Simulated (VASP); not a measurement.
# SnGeTe3 (P3m1) in VASP: single point with PBE

Aim: the single point of SnGeTe3 with PBE.

All numbers are computed with VASP 6.6.1; they aren't measurements. Logs are shortened: lines on timing, memory, paths and dates and some standing lists are left out, and cuts for length are marked.

### 1 The crystal as given

The structure is trigonal, space group P3m1 (No. 156). Conventional cell: a = 4.168 Å, b = 4.168 Å, c = 10.307 Å, α = 90.00°, β = 90.00°, γ = 120.00°. Sn (site symmetry 3m) has 6 Te at 2.97 to 3.06 Å as nearest neighbours. Around Ge (site symmetry 3m) lie 6 Te at 2.83 to 3.16 Å. Around Te (site symmetry 3m) lie 3 Sn at 2.97 Å. Te (site symmetry 3m) is surrounded by 3 Sn at 3.06 Å and 3 Ge at 3.16 Å. Around Te (site symmetry 3m) lie 3 Ge at 2.83 Å.

The cell was built by a generator and needn't be a form met in nature.

### 2 Single point, PBE

INCAR

```
SYSTEM = SnGeTe3
ALGO = Fast
EDIFF = 1E-5
ENCUT = 520
GGA = PE
ISIF = 2
ISMEAR = 0
LASPH = .TRUE.
LCHARG = .FALSE.
LREAL = Auto
LWAVE = .FALSE.
NELM = 80
PREC = Normal
SIGMA = 0.15
```

KPOINTS

```
k-points
0
G
  6 6 3
  0 0 0
```

POSCAR

```
SnGeTe3
1.0
    4.1684710000      0.0000000000      0.0000000000
   -4.1684700000      7.2200040000      0.0000000000
    0.0000000000      0.0000000000     10.3074800000
Sn Ge Te
2 2 6
Direct
    0.0000000000      0.0000000000      0.3670630000
    0.0000000000      0.5000000000      0.3670630000
    0.3333330000      0.3333335000      0.9843200000
    0.3333330000      0.8333335000      0.9843200000
    0.3333330000      0.3333335000      0.5366020000
    0.3333330000      0.8333335000      0.5366020000
    0.6666670000      0.1666665000      0.1829530000
    0.6666670000      0.6666665000      0.1829530000
    0.0000000000      0.0000000000      0.8390820000
    0.0000000000      0.5000000000      0.8390820000
```

Potentials or basis: VASP PAW PBE potentials, release 64 (Sn_d, Ge_d, Te).

The run is started by

```
$ cat potpaw_PBE.64/Sn_d/POTCAR potpaw_PBE.64/Ge_d/POTCAR potpaw_PBE.64/Te/POTCAR > POTCAR
$ mpirun -np 1 vasp_std > vasp.out
```

OUTCAR:

```text
SYSTEM = SnGeTe3
   EDIFF = 1E-5
   ENCUT = 520
   GGA = PE
   ISIF = 2
   ISMEAR = 0
   LASPH = .TRUE.
   LREAL = Auto
   NELM = 80
   PREC = Normal

 ion  position               nearest neighbor table
   1  0.000  0.000  0.367-   6 2.97   5 2.97   6 2.97   7 3.06   8 3.06   7 3.06
   2  0.000  0.500  0.367-   5 2.97   6 2.97   5 2.97   8 3.06   7 3.06   8 3.06
   3  0.333  0.333  0.984-  10 2.83   9 2.83  10 2.83   8 3.16   7 3.16   7 3.16
   4  0.333  0.833  0.984-   9 2.83  10 2.83   9 2.83   7 3.16   8 3.16   8 3.16
   5  0.333  0.333  0.537-   2 2.97   1 2.97   2 2.97
   6  0.333  0.833  0.537-   1 2.97   2 2.97   1 2.97
   7  0.667  0.167  0.183-   1 3.06   2 3.06   1 3.06   4 3.16   3 3.16   3 3.16
   8  0.667  0.667  0.183-   2 3.06   1 3.06   2 3.06   3 3.16   4 3.16   4 3.16
   9  0.000  0.000  0.839-   4 2.83   3 2.83   4 2.83
  10  0.000  0.500  0.839-   3 2.83   4 2.83   3 2.83

  LATTYP: Found a simple orthorhombic cell.
 ALAT       =     4.1684710000
 B/A-ratio  =     1.7320509127
 C/A-ratio  =     2.4727244114

  Lattice vectors:

 A1 = (   4.1684710000,   0.0000000000,   0.0000000000)
 A2 = (   0.0000010000,   7.2200040000,   0.0000000000)
 A3 = (   0.0000000000,   0.0000000000,  10.3074800000)

Analysis of symmetry for initial positions (statically):
=====================================================================
 Subroutine PRICEL returns following result:

  LATTYP: Found a hexagonal cell.
 ALAT       =     4.1684710000
 C/A-ratio  =     2.4727244114

  Lattice vectors:

 A1 = (   4.1684710000,   0.0000000000,   0.0000000000)
 A2 = (  -2.0842350000,   3.6100020000,   0.0000000000)
 A3 = (   0.0000000000,   0.0000000000,  10.3074800000)

   2 primitive cells build up your supercell.

 Routine SETGRP: Setting up the symmetry group for a
 simple orthorhombic supercell.

 Subroutine GETGRP returns: Found  2 space group operations
 (whereof  2 operations were pure point group operations)
 out of a pool of  8 trial point group operations.

The static configuration has the point symmetry C_1h.

Analysis of symmetry for dynamics (positions and initial velocities):
=====================================================================
 Subroutine PRICEL returns following result:

  LATTYP: Found a hexagonal cell.
 ALAT       =     4.1684710000
 C/A-ratio  =     2.4727244114

  Lattice vectors:

 A1 = (   4.1684710000,   0.0000000000,   0.0000000000)
 A2 = (  -2.0842350000,   3.6100020000,   0.0000000000)
 A3 = (   0.0000000000,   0.0000000000,  10.3074800000)

   2 primitive cells build up your supercell.

 Routine SETGRP: Setting up the symmetry group for a
 simple orthorhombic supercell.

 Subroutine GETGRP returns: Found  2 space group operations
 (whereof  2 operations were pure point group operations)
 out of a pool of  8 trial point group operations.

The dynamic configuration has the point symmetry C_1h.

 Subroutine INISYM returns: Found  2 space group operations
 (whereof  2 operations are pure point group operations),
 and found     2 'primitive' translations

----------------------------------------------------------------------------------------

                                     Primitive cell

  volume of cell :     155.1089

  direct lattice vectors                    reciprocal lattice vectors
     4.168471000  0.000000000  0.000000000     0.239896115  0.138504045  0.000000000
    -2.084235000  3.610002000  0.000000000     0.000000000  0.277008157  0.000000000
     0.000000000  0.000000000 10.307480000     0.000000000  0.000000000  0.097016924

  length of vectors
     4.168471000  4.168470940 10.307480000     0.277008153  0.277008157  0.097016924

  position of ions in fractional coordinates (direct lattice)
     0.000000000  0.000000000  0.367063000
     0.333333000  0.666667000  0.984320000
     0.333333000  0.666667000  0.536602000
     0.666667000  0.333333000  0.182953000
     0.000000000  0.000000000  0.839082000

  ion indices of the primitive-cell ions
   primitive index   ion index
                 1           1
                 2           4
                 3           6
                 4           7
                 5           9

----------------------------------------------------------------------------------------

 KPOINTS: k-points

Automatic generation of k-mesh.
 Grid dimensions read from file:
 generate k-points for:    6    6    3

 Generating k-lattice:

  Cartesian coordinates                     Fractional coordinates (reciprocal lattice)
     0.039982686  0.023084008  0.000000000     0.166666667  0.000000000  0.000000000
     0.000000000  0.023084013  0.000000000     0.000000000  0.166666667  0.000000000
     0.000000000  0.000000000  0.032338975     0.000000000  0.000000000  0.333333333

  Length of vectors
     0.046168025  0.023084013  0.032338975

  Shift w.r.t. Gamma in fractional coordinates (k-lattice)
     0.000000000  0.000000000  0.000000000

 Subroutine IBZKPT returns following result:
 ===========================================

 Found     40 irreducible k-points:

 Following reciprocal coordinates:
            Coordinates               Weight
  0.000000  0.000000  0.000000      1.000000
  0.166667 -0.000000  0.000000      4.000000
  0.333333  0.000000  0.000000      4.000000
  0.500000  0.000000  0.000000      1.000000
  0.000000  0.166667  0.000000      2.000000
  0.166667  0.166667  0.000000      4.000000
[... 16 lines left out ...]
  0.000000  0.166667  0.333333      2.000000
  0.000000  0.166667 -0.333333      2.000000
 [... further k-points ...]
   k-points           NKPTS =     40   k-points in BZ     NKDIM =     40   number of bands    NBANDS=     55
   number of dos      NEDOS =    301   number of ions     NIONS =     10
   total plane-waves  NPLWV =  69120
   dimension x,y,z NGX =    24 NGY =   48 NGZ =   60
   dimension x,y,z NGXF=    48 NGYF=   96 NGZF=  120
   ions per type =               2   2   6
   NGX,Y,Z   is equivalent  to a cutoff of   9.57,  9.57,  9.68 a.u.
   NGXF,Y,Z  is equivalent  to a cutoff of  19.14, 19.14, 19.35 a.u.
 SYSTEM =  SnGeTe3
   PREC   = normal    normal or accurate (medium, high low for compatibility)
   ISTART =      0    job   : 0-new  1-cont  2-samecut
   ICHARG =      2    charge: 1-file 2-atom 10-const
   ISPIN  =      1    spin polarized calculation?
   LNONCOLLINEAR =      F non collinear calculations
   LSORBIT =      F    spin-orbit coupling
   LASPH  =      T    aspherical Exc in radial PAW
   ENCUT  =  520.0 eV  38.22 Ry    6.18 a.u.   7.75 15.50 19.17*2*pi/ulx,y,z
   NELM   =     80;   NELMIN=  2; NELMDL= -5     # of ELM steps
   EDIFF  = 0.1E-04   stopping-criterion for ELM
   LREAL  =      T    real-space projection
   EDIFFG = 0.1E-03   stopping-criterion for IOM
   NSW    =      0    number of steps for IOM
   IBRION =     -1    ionic relax: 0-MD 1-quasi-New 2-CG
   NFREE  =      0    steps in history (QN), initial steepest desc. (CG)
   ISIF   =      2    stress and relaxation
   ISYM   =      2    0-nonsym 1-usesym 2-fastsym
   POTIM  = 0.5000    time-step for ionic-motion
   TEBEG  =    0.0;   TEEND  =   0.0 temperature during run
   PSTRESS=    0.0 pullay stress
   NELECT =      92.0000    total number of electrons
   NUPDOWN=      -1.0000    fix difference up-down
   EMIN   =  10.00;   EMAX   =-10.00  energy-range for DOS
   EFERMI =   0.00;   METHOD = LEGACY
   ISMEAR =     0;   SIGMA  =   0.15  broadening in eV -4-tet -1-fermi 0-gaus
   EFERMI_NEDOS =   21; number of points for ismear=-14 and -15
   IALGO  =     68    algorithm
   IMIX   =      4    mixing-type and parameters
     AMIX     =   0.40;   BMIX     =  1.00
     AMIX_MAG =   1.60;   BMIX_MAG =  1.00
  volume/ion in A,a.u.               =      31.02       209.35
  Fermi-wavevector in a.u.,A,eV,Ry     =   1.091730  2.063070 16.216432  1.191874
  Thomas-Fermi vector in A             =   2.227981
   LORBIT       =      0    0 simple, 1 ext, 2 COOP (PROOUT), +10 PAW based schemes
   GGA     = PE    functional components
   LHFCALC =     F    Hartree Fock is set to
   AEXX    =    0.0000 exact exchange contribution
   IVDW    =     0    specifies the selected vdW correction
   LEPSILON=     F    determine dielectric tensor
   LRPA    =     F    only Hartree local field effects (RPA)
 non-spin polarized calculation
 RMM-DIIS sequential band-by-band and
 Gauss-broadening in eV      SIGMA  =   0.15
  energy-cutoff  :      520.00
  volume of cell :      310.22
 maximum number of plane-waves:      8411
   NGX = 15   NGY = 31   NGZ = 39

 number of electron      92.0000086 magnetization

 Free energy of the ion-electron system (eV)
  ---------------------------------------------------
  ext. energy  EPLUGINS =         0.00000000
  ---------------------------------------------------
  free energy    TOTEN  =       -36.72100656 eV

  energy without entropy =      -36.67296453  energy(sigma->0) =      -36.69698554

 E-fermi :   5.5678     XC(G=0):  -9.3288

 val. band max:        5.5482794917   @ k =   0.0000   0.3333  -0.3333
 cond. band min:       5.5740703309   @ k =  -0.3333   0.3333   0.0000
 fundamental gap:      0.0257908393
 Fermi energy:         5.5678020530

 k-point     1 :       0.0000    0.0000    0.0000
  band No.  band energies     occupation
      1     -19.0168      2.00000
      2     -19.0140      2.00000
      3     -19.0136      2.00000
      4     -19.0133      2.00000
      5     -19.0092      2.00000
      6     -19.0080      2.00000
[... 47 lines left out ...]
     54       8.7059      0.00000
     55       8.8052      0.00000

 k-point     2 :       0.1667   -0.0000    0.0000
  band No.  band energies     occupation
      1     -19.0163      2.00000
      2     -19.0148      2.00000
      3     -19.0140      2.00000
      4     -19.0133      2.00000
      5     -19.0087      2.00000
      6     -19.0076      2.00000
[... 1268 lines left out ...]
 k-point    24 :       0.0000    0.1667   -0.3333
  band No.  band energies     occupation
      1     -19.0166      2.00000
      2     -19.0140      2.00000
      3     -19.0136      2.00000
      4     -19.0136      2.00000
      5     -19.0091      2.00000
      6     -19.0080      2.00000
[... 47 lines left out ...]
     54       8.3563      0.00000
     55       8.7086      0.00000

 [... further k-points ...]

------------------------ aborting loop because EDIFF is reached ----------------------------------------

  FORCE on cell =-STRESS in cart. coord.  units (eV):
  Direction    XX          YY          ZZ          XY          YZ          ZX
  --------------------------------------------------------------------------------------
  -------------------------------------------------------------------------------------
  Total        0.7368379      0.2562157     -0.4875133      0.0000000     -0.1223543     -0.0000000
  in kB        3.8055357      1.3232734     -2.5178527      0.0000002     -0.6319213     -0.0000001
  external PRESSURE =       0.8703188 kB  Pullay stress =       0.0000000 kB

 VOLUME and BASIS-vectors are now :
 -----------------------------------------------------------------------------
  energy-cutoff  :      520.00
  volume of cell :      310.22
      direct lattice vectors                 reciprocal lattice vectors
     4.168471000  0.000000000  0.000000000     0.239896115  0.138504045  0.000000000
    -4.168470000  7.220004000  0.000000000     0.000000000  0.138504078  0.000000000
     0.000000000  0.000000000 10.307480000     0.000000000  0.000000000  0.097016924

 POSITION                                       TOTAL-FORCE (eV/Angst)
 -----------------------------------------------------------------------------------
      0.00000      0.00000      3.78349        -0.000000     -0.004743     -0.017601
     -2.08424      3.61000      3.78349        -0.000000     -0.004743     -0.017601
     -0.00000      2.40667     10.14586         0.000000      0.005826      0.001663
     -2.08424      6.01667     10.14586         0.000000      0.005826      0.001663
     -0.00000      2.40667      5.53101        -0.000000     -0.000040      0.024289
     -2.08424      6.01667      5.53101        -0.000000     -0.000040      0.024289
      2.08424      1.20333      1.88578         0.000000      0.001238      0.041668
      0.00000      4.81333      1.88578         0.000000      0.001238      0.041668
      0.00000      0.00000      8.64882        -0.000000     -0.002281     -0.050019
     -2.08424      3.61000      8.64882        -0.000000     -0.002281     -0.050019
 -----------------------------------------------------------------------------------
    total drift:                                0.002753     -0.000128     -0.120299

  FREE ENERGIE OF THE ION-ELECTRON SYSTEM (eV)
  ---------------------------------------------------
  free  energy   TOTEN  =       -36.7210065559 eV

  energy  without entropy=      -36.6729645263  energy(sigma->0) =      -36.69698554
```

Run time: 3.1 min. Hardware: 1 thread of Intel Xeon 6975P-C (Granite Rapids), shared host; peak memory 0.52 GiB.

Results:

```yaml
Free_energy: -36.7210 eV
Pressure: 0.1 GPa
Largest_force: 0.050 eV/Å
Band_gap_on_the_k_mesh: none (metal or under the smearing width)
```

Forces in eV/Å, atoms in the order of the input:
```
Sn   0.000 -0.005 -0.018
Sn   0.000 -0.005 -0.018
Ge   0.000  0.006  0.002
Ge   0.000  0.006  0.002
Te   0.000  0.000  0.024
Te   0.000  0.000  0.024
Te   0.000  0.001  0.042
Te   0.000  0.001  0.042
Te   0.000 -0.002 -0.050
Te   0.000 -0.002 -0.050
```

Stress tensor (GPa, compression positive):
```
 0.38  0.00  0.00
 0.00  0.13 -0.06
 0.00 -0.06 -0.25
```

Levels at points of the mesh, in eV from the Fermi level:
```tsv
k point	band 44	band 45	band 46	band 47	band 48	band 49
(0.00, 0.00, 0.00)	-0.80	-0.43	-0.42	0.13	1.06	1.76
(0.50, 0.00, 0.00)	-1.75	-0.97	-0.97	0.13	0.13	1.76
(0.00, 0.50, 0.00)	-0.72	-0.64	-0.64	0.70	0.70	2.20
(0.50, 0.50, 0.00)	-0.81	-0.50	-0.50	0.06	0.06	2.28
```

Caveat: this functional lacks dispersion, which binds the layers, so the pressure and a relaxed spacing across them are unreliable.
